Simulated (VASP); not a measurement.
# Initial- and final-state core-level shifts of Al10HC

Aim: how the core levels of Al10HC differ from atom to atom, with and without the screening of the hole.

Method: PBE; plane waves and PAW (H, C, Al), in the first sound run; inputs show where later runs differ, in VASP 6.6.1.

### 1. The starting structure

The cell holds 12 atoms: 1 H, 1 C and 10 Al. Its edges and angles: a = 5.713 Å, b = 2.857 Å, c = 25.330 Å, α = 90.0°, β = 90.0°, γ = 90.0°. It derives from Al. Adsorbate: added CH, site hollow, coverage in monolayers 0.5, cell 2x1, faces one. Regions: adsorbate, 2 atoms (1 H and 1 C); layer 1, 2 atoms (2 Al); layer 2, 2 atoms (2 Al); layer 3, 2 atoms (2 Al); other layers, 4 atoms (4 Al). Vacuum lies along c.

Structure file:

```cif
data_structure
_symmetry_space_group_name_H-M 'P 1'
_symmetry_Int_Tables_number 1
_cell_length_a 5.7134
_cell_length_b 2.8567
_cell_length_c 25.3300
_cell_angle_alpha 90.000
_cell_angle_beta 90.000
_cell_angle_gamma 90.000
_cell_volume 413.43
loop_
_atom_site_label
_atom_site_type_symbol
_atom_site_fract_x
_atom_site_fract_y
_atom_site_fract_z
_atom_site_occupancy
H1 H 0.25144 0.50000 0.70391 1
C2 C 0.25210 0.50000 0.66048 1
Al3 Al 0.00000 0.00000 0.61508 1
Al4 Al 0.50000 0.00000 0.61508 1
Al5 Al 0.25000 0.50000 0.53533 1
Al6 Al 0.75000 0.50000 0.53533 1
Al7 Al 0.00000 0.00000 0.45559 1
Al8 Al 0.50000 0.00000 0.45559 1
Al9 Al 0.25000 0.50000 0.37584 1
Al10 Al 0.75000 0.50000 0.37584 1
Al11 Al 0.00000 0.00000 0.29609 1
Al12 Al 0.50000 0.00000 0.29609 1
```

### 2. Relaxation

The free atoms are relaxed first inside the given cell, which is kept (ISIF = 0), since core levels depend on the positions.

INCAR reads:

```
SYSTEM = Al10HC
PREC = Normal
ENCUT = 400
EDIFF = 1E-05
NELM = 100
ISMEAR = 0
SIGMA = 0.1
LREAL = Auto
ALGO = Fast
GGA = PE
NBANDS = 29
LWAVE = .FALSE.
LCHARG = .FALSE.
KPAR = 2
NCORE = 4
IBRION = 2
NSW = 50
ISIF = 0
EDIFFG = -0.05
```

POSCAR reads:

```
Al10HC
1.0
    5.7134227920      0.0000000000      0.0000000000
    0.0000000000      2.8567113960      0.0000000000
    0.0000000000      0.0000000000     25.3300000000
H C Al
1 1 10
Selective dynamics
Direct
    0.2514383630      0.5000000000      0.7039084090  T T T
    0.2520980870      0.5000000000      0.6604816420  T T T
    0.0000000000      0.0000000000      0.6150809320  T T T
    0.5000000000      0.0000000000      0.6150809320  T T T
    0.2500000000      0.5000000000      0.5353335970  T T T
    0.7500000000      0.5000000000      0.5353335970  T T T
    0.0000000000      0.0000000000      0.4555862610  F F F
    0.5000000000      0.0000000000      0.4555862610  F F F
    0.2500000000      0.5000000000      0.3758389260  F F F
    0.7500000000      0.5000000000      0.3758389260  F F F
    0.0000000000      0.0000000000      0.2960915910  F F F
    0.5000000000      0.0000000000      0.2960915910  F F F
```

KPOINTS reads:

```
Automatic mesh
0
Gamma
3 6 1
0 0 0
```

PAW data sets: H, C and Al (PBE family, release 64).

The run is started by

```console
> mpirun -np 8 vasp_std
```

Output:

```text
[banner, memory and clock lines left out]
running    8 mpi-ranks, on    1 nodes
 distrk:  each k-point on    4 cores,    2 groups
 distr:  one band on    4 cores,    1 groups

 POSCAR found type information on POSCAR H C Al
 POSCAR found :  3 types and      12 ions
 LDA part: xc-table for (Slater+PW92), standard interpolation
 POSCAR, INCAR and KPOINTS ok, starting setup
 FFT: planning ... GRIDC
 FFT: planning ... GRID_SOFT
 FFT: planning ... GRID
 WAVECAR not read
 entering main loop
       N       E                     dE             d eps       ncg     rms          rms(c)
DAV:   1     0.987762057682E+02    0.98776E+02   -0.97102E+03   464   0.711E+02
DAV:   2    -0.373305817786E+02   -0.13611E+03   -0.12810E+03   614   0.145E+02
DAV:   3    -0.497616996197E+02   -0.12431E+02   -0.11988E+02   688   0.406E+01
DAV:   4    -0.502611791551E+02   -0.49948E+00   -0.49737E+00   640   0.910E+00
DAV:   5    -0.502752557921E+02   -0.14077E-01   -0.14076E-01   768   0.163E+00    0.906E+00
RMM:   6    -0.523509437240E+02   -0.20757E+01   -0.76142E+00   470   0.683E+00    0.822E+00
RMM:   7    -0.480102319769E+02    0.43407E+01   -0.18427E+00   468   0.446E+00    0.338E+00
RMM:   8    -0.473157908192E+02    0.69444E+00   -0.34461E-01   483   0.190E+00    0.209E+00
RMM:   9    -0.472004538134E+02    0.11534E+00   -0.20004E-01   478   0.134E+00    0.104E+00
RMM:  10    -0.471488772514E+02    0.51577E-01   -0.58154E-02   486   0.830E-01    0.312E-01
RMM:  11    -0.471456265632E+02    0.32507E-02   -0.15304E-02   526   0.442E-01    0.203E-01
RMM:  12    -0.471420224341E+02    0.36041E-02   -0.60071E-03   475   0.286E-01    0.816E-02
RMM:  13    -0.471416785667E+02    0.34387E-03   -0.22723E-03   501   0.167E-01    0.622E-02
RMM:  14    -0.471424464863E+02   -0.76792E-03   -0.21931E-03   473   0.141E-01    0.362E-02
RMM:  15    -0.471428595952E+02   -0.41311E-03   -0.46529E-04   504   0.809E-02    0.248E-02
RMM:  16    -0.471432681265E+02   -0.40853E-03   -0.16846E-04   439   0.483E-02    0.181E-02
RMM:  17    -0.471434577059E+02   -0.18958E-03   -0.51243E-05   382   0.281E-02    0.100E-02
RMM:  18    -0.471434967242E+02   -0.39018E-04   -0.25870E-05   347   0.179E-02    0.775E-03
RMM:  19    -0.471436723756E+02   -0.17565E-03   -0.31670E-05   350   0.165E-02    0.493E-03
RMM:  20    -0.471437256259E+02   -0.53250E-04   -0.47860E-06   308   0.885E-03    0.300E-03
RMM:  21    -0.471438369070E+02   -0.11128E-03   -0.11212E-05   327   0.922E-03    0.150E-03
RMM:  22    -0.471438652094E+02   -0.28302E-04   -0.29974E-06   258   0.561E-03    0.855E-04
RMM:  23    -0.471438797378E+02   -0.14528E-04   -0.15185E-06   232   0.438E-03    0.863E-04
RMM:  24    -0.471438841879E+02   -0.44501E-05   -0.45595E-07   194   0.361E-03
   1 F= -.47143884E+02 E0= -.47134995E+02  d E =-.471439E+02
 curvature:   0.00 expect dE= 0.000E+00 dE for cont linesearch  0.000E+00
 trial: gam= 0.00000 g(F)=  0.785E+00 g(S)=  0.000E+00 ort = 0.000E+00 (trialstep = 0.100E+01)
 search vector abs. value=  0.785E+00
 bond charge predicted
       N       E                     dE             d eps       ncg     rms          rms(c)
DAV:   1    -0.474247232333E+02   -0.28084E+00   -0.43317E+01   479   0.337E+01    0.120E+00
RMM:   2    -0.475233326697E+02   -0.98609E-01   -0.10825E+00   477   0.466E+00    0.811E-01
RMM:   3    -0.475174415864E+02    0.58911E-02   -0.20412E-01   507   0.201E+00    0.654E-01
RMM:   4    -0.475017586142E+02    0.15683E-01   -0.43963E-02   511   0.927E-01    0.393E-01
RMM:   5    -0.475010589141E+02    0.69970E-03   -0.25684E-02   506   0.597E-01    0.123E-01
RMM:   6    -0.475012704458E+02   -0.21153E-03   -0.62693E-03   570   0.312E-01    0.104E-01
RMM:   7    -0.475011254090E+02    0.14504E-03   -0.14300E-03   484   0.127E-01    0.594E-02
RMM:   8    -0.475011175432E+02    0.78658E-05   -0.21449E-04   472   0.643E-02    0.205E-02
RMM:   9    -0.475011277810E+02   -0.10238E-04   -0.78168E-05   429   0.381E-02    0.108E-02
RMM:  10    -0.475011295688E+02   -0.17878E-05   -0.15869E-05   334   0.190E-02
   2 F= -.47501130E+02 E0= -.47492918E+02  d E =-.357245E+00
[... from here on, the cycles between the ionic steps are left out ...]
   3 F= -.47503563E+02 E0= -.47495401E+02  d E =-.359679E+00
   4 F= -.47754674E+02 E0= -.47742997E+02  d E =-.251111E+00
   5 F= -.47755524E+02 E0= -.47742897E+02  d E =-.251961E+00
   6 F= -.47776764E+02 E0= -.47767354E+02  d E =-.212398E-01
   7 F= -.47780970E+02 E0= -.47771347E+02  d E =-.254458E-01
   8 F= -.47801232E+02 E0= -.47791809E+02  d E =-.202624E-01
   9 F= -.47802136E+02 E0= -.47792691E+02  d E =-.211662E-01
  10 F= -.47808506E+02 E0= -.47798942E+02  d E =-.636973E-02
  11 F= -.47812111E+02 E0= -.47801860E+02  d E =-.997477E-02
  12 F= -.47808821E+02 E0= -.47798476E+02  d E =0.328962E-02
  13 F= -.47813242E+02 E0= -.47802976E+02  d E =-.113128E-02
 curvature:  -0.32 expect dE=-0.999E-04 dE for cont linesearch -0.159E-07
 trial: gam= 0.11407 g(F)=  0.316E-03 g(S)=  0.000E+00 ort = 0.207E-04 (trialstep = 0.106E+01)
 search vector abs. value=  0.432E-03
 bond charge predicted
       N       E                     dE             d eps       ncg     rms          rms(c)
DAV:   1    -0.478135168383E+02   -0.26890E-03   -0.14453E-02   494   0.625E-01    0.238E-02
RMM:   2    -0.478135303753E+02   -0.13537E-04   -0.22748E-04   473   0.757E-02    0.156E-02
RMM:   3    -0.478135292216E+02    0.11538E-05   -0.40420E-05   377   0.348E-02
  14 F= -.47813529E+02 E0= -.47803203E+02  d E =-.287135E-03
 trial-energy change:   -0.000287  1 .order   -0.000291   -0.000337   -0.000245
 step:   3.8589(harm=  3.8589)  dis= 0.01015  next Energy=   -47.813857 (dE=-0.615E-03)
 reached required accuracy - stopping structural energy minimisation
```

Wall time 51 s (8 MPI ranks of Intel Xeon Platinum 8259CL at 2.50GHz (Skylake/Cascade Lake), shared host); peak memory 1.2 GiB.

Lines that name or quote the potential files are left out of all logs, and their timing lines are given in words.

From OUTCAR (step 2):

```text
ion  position               nearest neighbor table
   1  0.251  0.500  0.704-   2 1.10
   2  0.252  0.500  0.660-   1 1.10   4 2.32   4 2.32   3 2.33   3 2.33
   3  0.000  0.000  0.615-   2 2.33   2 2.33   6 2.86   5 2.86   5 2.86   6 2.86   4 2.86   4 2.86

  LATTYP: Found a simple orthorhombic cell.
 ALAT       =     2.8567113960
 B/A-ratio  =     2.0000000000
 C/A-ratio  =     8.8668389938

 Subroutine GETGRP returns: Found  2 space group operations
 (whereof  2 operations were pure point group operations)

The static configuration has the point symmetry C_1h.

 Found      8 irreducible k-points:

   k-points           NKPTS =      8   k-points in BZ     NKDIM =      8   number of bands    NBANDS=     29

   dimension x,y,z NGX =    28 NGY =   14 NGZ =  126
   dimension x,y,z NGXF=    56 NGYF=   28 NGZF=  252

   ENCUT  =  400.0 eV  29.40 Ry    5.42 a.u.   9.32  4.66 41.31*2*pi/ulx,y,z

   NELECT =      35.0000    total number of electrons

 k-points in reciprocal lattice and weights: Automatic mesh
   0.00000000  0.00000000  0.00000000       0.056
   0.33333333  0.00000000  0.00000000       0.111
   0.00000000  0.16666667  0.00000000       0.111
   0.33333333  0.16666667  0.00000000       0.222
   0.00000000  0.33333333  0.00000000       0.111
   0.33333333  0.33333333  0.00000000       0.222
   0.00000000  0.50000000  0.00000000       0.056
   0.33333333  0.50000000  0.00000000       0.111

 average (electrostatic) potential at core
       1 -37.2636       2 -53.6918       3 -79.7252       4 -79.7245       5 -79.5466
       6 -79.5747       7 -79.5747       8 -79.5745       9 -79.4840      10 -79.5209
      11 -79.5284      12 -79.5286

 E-fermi :   0.9734

 k-point     1 :       0.0000    0.0000    0.0000
  band No.  band energies     occupation
    ...
     13      -2.0065      2.00000
     14      -1.5651      2.00000
     15      -0.8885      2.00000
     16       0.0676      2.00000
     17       0.8918      1.75154
     18       1.1204      0.03768
     19       2.1998      0.00000
     20       2.2462      0.00000
     21       2.9989      0.00000
     22       4.1857      0.00000
    ...

 k-point     2 :       0.3333    0.0000    0.0000
  band No.  band energies     occupation
    ...
     12      -1.8804      2.00000
     13      -1.3585      2.00000
     14      -0.6400      2.00000
     15      -0.0840      2.00000
     16       0.2728      2.00000
     17       1.1251      0.03200
     18       1.4808      0.00000
     19       2.1967      0.00000
     20       2.5651      0.00000
     21       2.6979      0.00000
    ...

 k-point     3 :       0.0000    0.1667    0.0000
  band No.  band energies     occupation
    ...
     13      -1.5497      2.00000
     14      -1.1358      2.00000
     15      -0.8554      2.00000
     16      -0.4031      2.00000
     17       0.5115      2.00000
     18       1.3653      0.00000
     19       2.3178      0.00000
     20       2.6488      0.00000
     21       2.7697      0.00000
     22       3.4663      0.00000
    ...

  energy-cutoff  :      400.00
  volume of cell :      413.43
      direct lattice vectors                 reciprocal lattice vectors
     5.713422792  0.000000000  0.000000000     0.175026431  0.000000000  0.000000000
     0.000000000  2.856711396  0.000000000     0.000000000  0.350052862  0.000000000
     0.000000000  0.000000000 25.330000000     0.000000000  0.000000000  0.039478879

 POSITION                                       TOTAL-FORCE (eV/Angst)
 -----------------------------------------------------------------------------------
      1.43524      1.42836     17.65705        -0.001986      0.000000     -0.004900
      1.43332      1.42836     16.54751         0.004905      0.000000     -0.040320
      0.07384      0.00000     15.74781        -0.006746      0.000000     -0.028589
      2.79155      0.00000     15.74565         0.004101      0.000000     -0.025072
      1.42777      1.42836     13.50961        -0.001455      0.000000      0.004269
      4.28507      1.42836     13.63801         0.000910      0.000000      0.023012
      0.00000      0.00000     11.54000        -0.036272      0.000000      0.239736
      2.85671      0.00000     11.54000         0.034228      0.000000      0.240634
      1.42836      1.42836      9.52000         0.000612      0.000000     -0.171326
      4.28507      1.42836      9.52000         0.001740      0.000000     -0.098506
      0.00000      0.00000      7.50000        -0.163550      0.000000     -0.069023
      2.85671      0.00000      7.50000         0.163514      0.000000     -0.069914
 -----------------------------------------------------------------------------------
    total drift:                                0.000179      0.000000      0.026454

  FREE ENERGIE OF THE ION-ELECTRON SYSTEM (eV)
  ---------------------------------------------------
  free  energy   TOTEN  =       -47.8135292216 eV

  energy  without entropy=      -47.7928763854  energy(sigma->0) =      -47.80320280

 reached required accuracy - stopping structural energy minimisation

[... 3 further parts left out ...]
```

This run has no spin polarisation. The run keeps the 2 symmetry operations of its start, so it cannot find a distortion of lower symmetry.

Step by step:

| step | energy less that of the first step (eV) | largest force (eV/Å) |
| --- | --- | --- |
| 1 | 0.0000 | 2.7981 |
| 2 | -0.3572 | 2.7839 |
| 3 | -0.3597 | 2.6545 |
| 4 | -0.6108 | 0.8022 |
| 5 | -0.6116 | 0.6931 |
| 6 | -0.6329 | 1.1627 |
| 7 | -0.6371 | 0.6345 |
| 8 | -0.6573 | 0.2894 |
| 9 | -0.6583 | 0.2303 |
| 10 | -0.6646 | 0.2402 |
| 11 | -0.6682 | 0.2528 |
| 12 | -0.6649 | 0.5493 |
| 13 | -0.6694 | 0.2397 |
| 14 | -0.6696 | 0.2431 |

The atoms that moved most (Å):

| atom | dx | dy | dz | length |
| --- | --- | --- | --- | --- |
| Al3 | 0.074 | 0.000 | 0.168 | 0.183 |
| C2 | -0.007 | 0.000 | -0.182 | 0.183 |
| Al4 | -0.065 | 0.000 | 0.166 | 0.178 |
| H1 | -0.001 | 0.000 | -0.173 | 0.173 |
| Al6 | 0.000 | 0.000 | 0.078 | 0.078 |
| Al5 | -0.001 | 0.000 | -0.050 | 0.050 |

Final coordinates:

```cif
data_structure
_symmetry_space_group_name_H-M 'P 1'
_symmetry_Int_Tables_number 1
_cell_length_a 5.7134
_cell_length_b 2.8567
_cell_length_c 25.3300
_cell_angle_alpha 90.000
_cell_angle_beta 90.000
_cell_angle_gamma 90.000
_cell_volume 413.43
loop_
_atom_site_label
_atom_site_type_symbol
_atom_site_fract_x
_atom_site_fract_y
_atom_site_fract_z
_atom_site_occupancy
H1 H 0.25121 0.50000 0.69708 1
C2 C 0.25087 0.50000 0.65328 1
Al3 Al 0.01292 0.00000 0.62171 1
Al4 Al 0.48859 0.00000 0.62162 1
Al5 Al 0.24990 0.50000 0.53334 1
Al6 Al 0.75000 0.50000 0.53841 1
Al7 Al 0.00000 0.00000 0.45559 1
Al8 Al 0.50000 0.00000 0.45559 1
Al9 Al 0.25000 0.50000 0.37584 1
Al10 Al 0.75000 0.50000 0.37584 1
Al11 Al 0.00000 0.00000 0.29609 1
Al12 Al 0.50000 0.00000 0.29609 1
```

This step gave:

| Property | Result |
| --- | --- |
| free energy (TOTEN) | -47.81 eV |
| energy at zero smearing | -47.80 eV |
| Fermi energy | 0.9734 eV |

The forces on the free atoms are under 0.05 eV/Å, while the fixed ones keep up to 0.24 eV/Å.

(Continued in part 2 of 3.)

[Lines on the potential files, build, host, timing and source positions are cut from VASP's logs without a mark.]

[Logs are printed without paths, hosts, clocks, repeated set-up lines and the standing remarks that a program may print on its own settings, such as how far it seeks lower states.]

[Hosts, paths, dates, database ids (printed as entryN), source tags and the programs' standing remarks are cut or masked in the printed files.]
